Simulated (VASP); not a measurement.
Given:

```
C62N
1.0
    7.14656     0.00000     0.00000
    0.00000     7.14656     0.00000
    0.00000     0.00000     7.14656
C N
62 1
Direct
  0.50000   0.00000   0.00000
  0.62813   0.13170   0.12554
  0.75002   0.24400   0.99675
  0.87500   0.37751   0.12926
  0.74833   0.99392   0.24703
  0.88074   0.12098   0.37433
  0.00000   0.00000   0.00000
  0.12500   0.12500   0.12500
  0.25000   0.25000   0.00000
  0.37851   0.37737   0.12455
  0.49586   0.49987   0.99821
  0.62468   0.62312   0.12974
  0.75000   0.75000   0.00000
  0.87500   0.87500   0.12500
  0.25000   0.00000   0.25000
  0.37807   0.12378   0.38070
  0.49552   0.25338   0.24891
  0.74897   0.50188   0.25032
  0.87381   0.61801   0.36928
  0.50294   0.00034   0.50275
  0.63138   0.12756   0.61874
  0.74732   0.25130   0.49629
  0.88152   0.38124   0.62988
  0.75000   0.00000   0.75000
  0.87500   0.12500   0.87500
  0.00000   0.50000   0.00000
  0.12500   0.62500   0.12500
  0.25000   0.75000   0.00000
  0.37500   0.87500   0.12500
  0.00000   0.25000   0.25000
  0.12500   0.37500   0.37500
  0.25527   0.49687   0.24966
  0.37916   0.62804   0.37005
  0.50223   0.74396   0.24800
  0.62500   0.87500   0.37500
  0.00000   0.00000   0.50000
  0.12500   0.12500   0.62500
  0.24377   0.25058   0.50151
  0.37960   0.38119   0.61979
  0.62113   0.62605   0.62037
  0.75396   0.75500   0.49346
  0.87500   0.87500   0.62500
  0.25000   0.00000   0.75000
  0.37500   0.12500   0.87500
  0.50307   0.25484   0.74535
  0.62500   0.37500   0.87500
  0.74530   0.49349   0.74694
  0.87500   0.62500   0.87500
  0.00000   0.75000   0.25000
  0.12500   0.87500   0.37500
  0.00000   0.50000   0.50000
  0.12500   0.62500   0.62500
  0.25000   0.75000   0.50000
  0.37500   0.87500   0.62500
  0.00000   0.25000   0.75000
  0.12500   0.37500   0.87500
  0.25000   0.50000   0.75000
  0.37500   0.62500   0.87500
  0.50000   0.75000   0.75000
  0.62500   0.87500   0.87500
  0.00000   0.75000   0.75000
  0.12500   0.87500   0.87500
  0.49622   0.50223   0.49485
```
Cell charge -2.

Calculation: PBE GGA, VASP's PBE PAW potentials (set 64) (plane waves; VASP). Numerical set-up: PREC = Normal, LREAL = Auto, ISYM = 0, NELECT = 255.0, EDIFF = 1E-5, 400 eV cut-off, 1×1×1 Γ-centred mesh, Gaussian smearing of 0.050 eV, potentials C N. Starting moments (MAGMOM): 63*0.0476. The cell's moment is fixed (NUPDOWN = 3), which holds an excited state: at the end the highest filled spin-up level (13.44 eV) lies above the lowest empty spin-down level (12.33 eV).

The cell is charged, with a uniform compensating background. The supercell is sampled at Γ alone, which is coarse: total energies, pressure and levels can be off, energies of defects by several tenths of an eV.

Task: The ions are relaxed. Which structure does the run end with?

Result: 
```
C62N
1.0
    7.14656     0.00000     0.00000
    0.00000     7.14656     0.00000
    0.00000     0.00000     7.14656
C N
62 1
Cartesian
  3.57745   7.13600   7.13076
  4.45736   0.89478   0.88947
  5.35952   1.79009   7.13995
  6.25505   2.69255   0.88961
  5.35925   7.14504   1.78507
  6.25499   0.89474   2.68735
  7.14478   0.00493   0.00008
  0.89486   0.89418   0.88908
  1.78764   1.78959   7.13100
  2.70293   2.67127   0.90481
  3.58408   3.56577   0.00685
  4.47891   4.44668   0.90502
  5.36000   5.36218   7.13098
  6.25572   6.25474   0.88900
  1.78705   7.13595   1.78471
  2.70295   0.91055   2.66562
  3.51689   1.70789   1.70250
  5.44158   3.63274   1.70272
  6.23935   4.44647   2.66585
  3.58411   0.01258   3.56032
  4.47924   0.91027   4.44156
  5.44202   1.70792   3.62754
  6.23991   2.67082   4.44170
  5.36036   7.13553   5.35742
  6.25610   0.89369   6.24998
  0.01366   3.57221   7.13072
  0.90320   4.46660   0.89922
  1.79298   5.35671   7.14292
  2.68319   6.24689   0.89909
  0.00464   1.79040   1.78518
  0.89695   2.68141   2.67596
  1.80814   3.57307   1.80225
  2.67262   4.47730   2.69959
  3.57646   5.34160   1.80226
  4.46855   6.25267   2.67592
  0.01375   7.13616   3.56706
  0.90370   0.90440   4.46105
  1.80870   1.80761   3.56742
  2.67352   2.70595   4.47124
  4.44414   4.47639   4.47117
  5.34202   5.34119   3.56755
  6.24573   6.24636   4.46094
  1.79342   0.00126   5.35154
  2.68393   0.90439   6.24143
  3.57727   1.80752   5.33598
  4.46901   2.68104   6.24737
  5.34218   3.57249   5.33604
  6.24561   4.46595   6.24128
  0.01353   5.36239   1.78460
  0.89869   6.25085   2.67754
  7.13752   3.56580   3.56060
  0.89909   4.47808   4.47270
  1.77870   5.37130   3.57935
  2.67225   6.25108   4.47257
  0.01411   1.78941   5.35754
  0.89917   2.68240   6.24569
  1.77887   3.58453   5.36568
  2.67198   4.47781   6.24555
  3.56522   5.37088   5.36571
  4.46743   6.25059   6.24579
  0.00195   5.35644   5.35154
  0.89882   6.25092   6.24610
  3.49381   3.65616   3.65014
```
Cell charge -2. The cell ends with 3.00 μB, on the first 30 sites 0.04 -0.01 0.01 -0.01 0.01 -0.01 0.01 0.00 0.03 0.00 0.03 0.00 0.03 0.00 0.03 0.00 0.33 0.33 0.00 0.03 0.00 0.33 0.00 0.03 0.00 0.04 0.01 0.01 0.01 0.01 μB.

Task: How much energy does the relaxation gain?

Result: The energy (σ→0) changes by -33.2 meV/atom, in 14 ionic steps. Part of this comes from the start, where atoms around the defect are displaced irregularly from their lattice sites.

The cell is a supercell with a defect, built from C (diamond): N_C-vac_C, charge -2.
